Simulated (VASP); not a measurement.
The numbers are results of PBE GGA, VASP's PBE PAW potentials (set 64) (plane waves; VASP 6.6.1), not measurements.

The input files of a VASP run:

**KPOINTS**
```
Automatic mesh
0
Gamma
1 1 1
0 0 0
```

### POSCAR
```
CuZn35O36
1
    4.9323206973    -8.5430314063     0.0000000000
    4.9323206973     8.5430314063     0.0000000000
    0.0000000000     0.0000000000    10.5847754337
Zn O Cu
35 36 1
Direct
  0.2222053510   0.1110169460   0.2507022063
  0.1110893667   0.2220636964   0.0004407645
  0.2224135306   0.1113450192   0.7506458573
  0.1115840775   0.2225889031   0.5006238508
  0.2227737496   0.4446875797   0.2492270106
  0.1110592511   0.5556170641   0.0004290087
  0.2233151593   0.4449953301   0.7505438176
  0.1113505476   0.5556177104   0.5007694232
  0.2222705354   0.7778031363   0.2507632000
  0.1111294464   0.8888850279   0.0007795786
  0.2224188000   0.7777444451   0.7507393720
  0.1110157978   0.8887594739   0.5010128030
  0.5555202863   0.1110265986   0.2507764821
  0.4445203491   0.2222494159   0.0007778061
  0.5556584286   0.1111713441   0.7508446155
  0.4442965836   0.2227190489   0.5008288481
  0.5549293480   0.4447037340   0.2503882679
  0.4446509312   0.5556302743   0.9986562992
  0.5552450139   0.4449149599   0.7504159212
  0.5550740223   0.7767374350   0.2504619826
  0.4445180904   0.8889620902   0.0009936401
  0.5553915962   0.7772168921   0.7506996477
  0.4443518753   0.8881851878   0.5008985183
  0.8888272423   0.1109915824   0.2507877737
  0.7777764749   0.2222070064   0.0009183738
  0.8891280438   0.1112619588   0.7507691675
  0.7776382663   0.2220065152   0.5009565285
  0.8888255749   0.4444626235   0.2507267302
  0.7777501743   0.5555153635   0.0008506258
  0.8889758630   0.4444486906   0.7507443587
  0.7761699945   0.5553950885   0.5006494384
  0.8889772325   0.7778019316   0.2507346316
  0.7778954752   0.8889464122   0.0009531846
  0.8887720777   0.7776913524   0.7508240445
  0.7766386900   0.8876366117   0.5008385834
  0.2221361300   0.1110746525   0.4403197595
  0.1109618398   0.2218986455   0.1902419642
  0.2223010953   0.1110252613   0.9401150508
  0.1112271226   0.2224145263   0.6899170711
  0.2208444732   0.4437748099   0.4382211445
  0.1108899125   0.5555675656   0.1902015746
  0.2216255944   0.4441235670   0.9404421210
  0.1111431702   0.5554962408   0.6900261330
  0.2221226860   0.7775690471   0.4403820565
  0.1111111884   0.8888433676   0.1903800632
  0.2223205526   0.7778675084   0.9402333033
  0.1111388356   0.8888588426   0.6904288455
  0.5552269888   0.1109810047   0.4405742040
  0.4443851152   0.2221387382   0.1904358460
  0.5556288163   0.1111273277   0.9403118875
  0.4446815889   0.2221937279   0.6901330904
  0.5547555268   0.4440140109   0.4393837652
  0.4443659398   0.5553844000   0.1885942210
  0.5559764689   0.4440777299   0.9403592225
  0.4450347706   0.5560155200   0.6934150898
  0.5553195228   0.7779832507   0.4394235955
  0.4444141243   0.8888351442   0.1905738878
  0.5560770630   0.7786097414   0.9406300923
  0.4446668669   0.8891381486   0.6903234334
  0.8889933223   0.1107106688   0.4406517339
  0.7778522698   0.2222395571   0.1905807360
  0.8888748113   0.1111191488   0.9401983972
  0.7778794142   0.2222482973   0.6903176976
  0.8886949977   0.4447426169   0.4405507186
  0.7776273423   0.5554885891   0.1905549701
  0.8888480686   0.4443912005   0.9401765908
  0.7779516272   0.5555474301   0.6899285373
  0.8886481990   0.7775159381   0.4404109474
  0.7778398115   0.8888051505   0.1906450103
  0.8889353351   0.7777463210   0.9402454428
  0.7780480008   0.8891356670   0.6901612595
  0.4422661608   0.5548941866   0.4989901733
```

INCAR:
```
SYSTEM = CuZn35O36
PREC = Normal
ENCUT = 400
EDIFF = 1E-6
NELM = 100
ALGO = Fast
LREAL = Auto
LASPH = .TRUE.
ISMEAR = 0
SIGMA = 0.05
GGA = PE
LMAXMIX = 4
LWAVE = .TRUE.
LCHARG = .FALSE.
NELMIN = 4
ISYM = 0
ISPIN = 2
NUPDOWN = 1
MAGMOM = 72*0.0139
LORBIT = 11
LHYPERFINE = .TRUE.
```

POTCAR, in this order: Zn O Cu (PBE.64 set). Program: vasp_gam. Read from the step before: WAVECAR.

What VASP printed:

File OSZICAR:
```
       N       E                     dE             d eps       ncg     rms          rms(c)
DAV:   1    -0.320058112645E+03   -0.32006E+03   -0.76979E-06  1344   0.252E-02    0.103E-02
RMM:   2    -0.320058113059E+03   -0.41461E-06   -0.24071E-06  1215   0.382E-03    0.208E-02
RMM:   3    -0.320058110755E+03    0.23044E-05   -0.12715E-06  1140   0.354E-03    0.121E-02
RMM:   4    -0.320058111651E+03   -0.89606E-06   -0.34626E-07  1065   0.171E-03
   1 F= -.32005811E+03 E0= -.32004408E+03  d E =-.280692E-01  mag=     1.0000
```

OUTCAR:
```
------------------------ aborting loop because EDIFF is reached ----------------------------------------
  FORCE on cell =-STRESS in cart. coord.  units (eV):
  Direction    XX          YY          ZZ          XY          YZ          ZX
  --------------------------------------------------------------------------------------
  Total      -22.7807310    -22.1356894    -24.7258420      0.0986198     -0.0549582      0.0942290
  in kB      -40.9169529    -39.7583801    -44.4106079      0.1771332     -0.0987116      0.1692467
  external PRESSURE =     -41.6953136 kB  Pullay stress =       0.0000000 kB
  volume of cell :      892.02
      direct lattice vectors                 reciprocal lattice vectors
     4.932320697 -8.543031406  0.000000000     0.101372159 -0.058527234  0.000000000
     4.932320697  8.543031406  0.000000000     0.101372159  0.058527234  0.000000000
     0.000000000  0.000000000 10.584775434     0.000000000  0.000000000  0.094475316
 POSITION                                       TOTAL-FORCE (eV/Angst)
 -----------------------------------------------------------------------------------
      1.64356     -0.94989      2.65363         0.006324      0.007453     -0.002309
      1.64322      0.94806      0.00467         0.002973      0.000524      0.011828
      1.64620     -0.94886      7.94542         0.000149     -0.004508      0.001823
      1.64825      0.94832      5.29899         0.012019      0.002465     -0.000306
      3.29213      1.89582      2.63801         0.006345     -0.004974     -0.006102
      3.28826      3.79787      0.00454        -0.000665     -0.001581      0.010798
      3.29632      1.89382      7.94434         0.001271      0.000741     -0.010256
      3.28970      3.79539      5.30053        -0.008646     -0.014200     -0.004132
      4.93268      4.74593      2.65427        -0.012172     -0.006085     -0.010898
      4.93239      6.64439      0.00825         0.000002     -0.001872     -0.005632
      4.93313      4.74416      7.94641         0.001454      0.000216      0.002628
      4.93121      6.64429      5.30311        -0.001425      0.006200     -0.000434
      3.28762     -3.79732      2.65441        -0.002416      0.009270     -0.005306
      3.28872     -1.89887      0.00823         0.003647      0.001153      0.003061
      3.28902     -3.79727      7.94752        -0.002604      0.001828     -0.000368
      3.28994     -1.89294      5.30116         0.001556      0.011055      0.004667
      4.93051     -0.94166      2.65030         0.004678      0.007960     -0.008411
      4.93371      0.94810     10.57055        -0.001532      0.001614      0.001005
      4.93311     -0.94255      7.94298         0.005238     -0.014376     -0.001615
      6.56892      1.89368      2.65108        -0.010220     -0.004998     -0.018858
      6.57715      3.79690      0.01052        -0.001852     -0.003986     -0.006048
      6.57285      1.89506      7.94599         0.009145      0.004061     -0.001000
      6.57250      3.79168      5.30190        -0.002583      0.005410      0.011649
      4.93143     -6.64507      2.65453         0.007868     -0.011254     -0.002531
      4.93224     -4.74625      0.00972         0.002339      0.000041     -0.005143
      4.93424     -6.64533      7.94672        -0.007067     -0.003016     -0.004213
      4.93057     -4.74678      5.30251         0.016468      0.004219      0.000103
      6.57620     -3.79621      2.65389         0.011586      0.003172      0.002870
      6.57609     -1.89856      0.00900        -0.003415     -0.000207      0.006320
      6.57688     -3.79761      7.94646         0.001132      0.011692     -0.007840
      6.56771     -1.88609      5.29926         0.002560     -0.013633     -0.000240
      8.22109     -0.94977      2.65397        -0.011060     -0.004433      0.000744
      8.22140      0.94871      0.01009        -0.002427      0.001204      0.003058
      8.21953     -0.94897      7.94730        -0.005052     -0.002171     -0.012601
      8.20874      0.94826      5.30126         0.008183      0.002422      0.004076
      1.64350     -0.94880      4.66069        -0.007652     -0.011539      0.004505
      1.64177      0.94774      2.01367        -0.013526     -0.000697     -0.006231
      1.64407     -0.95063      9.95091        -0.002756      0.000815      0.001298
      1.64563      0.94988      7.30262         0.008388      0.001792      0.007163
      3.27812      1.90450      4.63847         0.009837     -0.000907      0.015884
      3.28718      3.79890      2.01324         0.005713      0.014548     -0.002079
      3.28369      1.90081      9.95437        -0.007370      0.000738     -0.006611
      3.28808      3.79612      7.30377         0.000526     -0.010425      0.004903
      4.93080      4.74520      4.66135         0.013102      0.006986      0.002039
      4.93210      6.64419      2.01513        -0.001299     -0.002325      0.006195
      4.93325      4.74606      9.95216         0.001537      0.001874     -0.001445
      4.93231      6.64409      7.30803         0.005633      0.001134     -0.000220
      3.28595     -3.79521      4.66338        -0.005764     -0.007915      0.000905
      3.28751     -1.89866      2.01572        -0.007808     -0.011582      0.005066
      3.28866     -3.79739      9.95299         0.000696     -0.002199      0.005930
      3.28924     -1.90072      7.30490         0.002745      0.009880      0.002114
      4.92625     -0.94607      4.65078        -0.000832     -0.019840     -0.005426
      4.93109      0.94843      1.99623         0.011802      0.008601     -0.008680
      4.93259     -0.95595      9.95349        -0.001261     -0.007766      0.000173
      4.93750      0.94811      7.33964        -0.020588      0.009611      0.012500
      6.57628      1.90222      4.65120         0.013487      0.011098     -0.009408
      6.57601      3.79670      2.01718         0.003554      0.000817      0.008598
      6.58310      1.90110      9.95636         0.005568      0.005808     -0.003260
      6.57875      3.79713      7.30692        -0.003109     -0.005972     -0.012097
      4.93086     -6.64889      4.66420        -0.017169      0.012613     -0.001791
      4.93277     -4.74662      2.01725        -0.009231      0.000548      0.009059
      4.93229     -6.64439      9.95179        -0.001211     -0.002165      0.005256
      4.93295     -4.74677      7.30686         0.000729     -0.001851     -0.001963
      6.57694     -3.79270      4.66313        -0.012828     -0.000456      0.007139
      6.57536     -1.89774      2.01698         0.005538     -0.002123      0.002959
      6.57596     -3.79701      9.95156        -0.002826      0.000122      0.004069
      6.57725     -1.90001      7.30274        -0.008688      0.000671      0.009617
      8.21806     -0.94941      4.66165         0.007108      0.004378     -0.003271
      8.22043      0.94798      2.01793        -0.001540      0.010407      0.000631
      8.22061     -0.94989      9.95229         0.004263     -0.000188      0.008589
      8.22308      0.94903      7.30520        -0.004888      0.008668     -0.001605
      4.91831      0.96218      5.28170        -0.001680     -0.014568     -0.010891
 -----------------------------------------------------------------------------------
    total drift:                                0.000737      0.012588      0.256222
  FREE ENERGIE OF THE ION-ELECTRON SYSTEM (eV)
  ---------------------------------------------------
  free  energy   TOTEN  =      -320.0581116512 eV

  energy  without entropy=     -320.0300424900  energy(sigma->0) =     -320.04407707

 total charge

# of ion       s       p       d       tot
------------------------------------------
    1        0.441   0.456   9.893  10.790
    2        0.441   0.456   9.893  10.790
    3        0.440   0.455   9.892  10.788
    4        0.442   0.457   9.889  10.787
    5        0.441   0.459   9.892  10.792
    6        0.441   0.457   9.893  10.790
    7        0.442   0.457   9.891  10.790
    8        0.442   0.456   9.888  10.786
    9        0.441   0.456   9.893  10.789
   10        0.441   0.456   9.892  10.789
   11        0.440   0.455   9.892  10.788
   12        0.440   0.455   9.892  10.787
...
```
(Selected blocks of OUTCAR.)

At this cut-off the stress carries a Pulay error, which pulls relaxed volumes low.  The supercell is sampled at Γ alone, which is coarse: total energies, pressure and levels can be off, energies of defects by several tenths of an eV.

The cell is a supercell with a defect, built from ZnO (wurtzite): Cu_Zn.
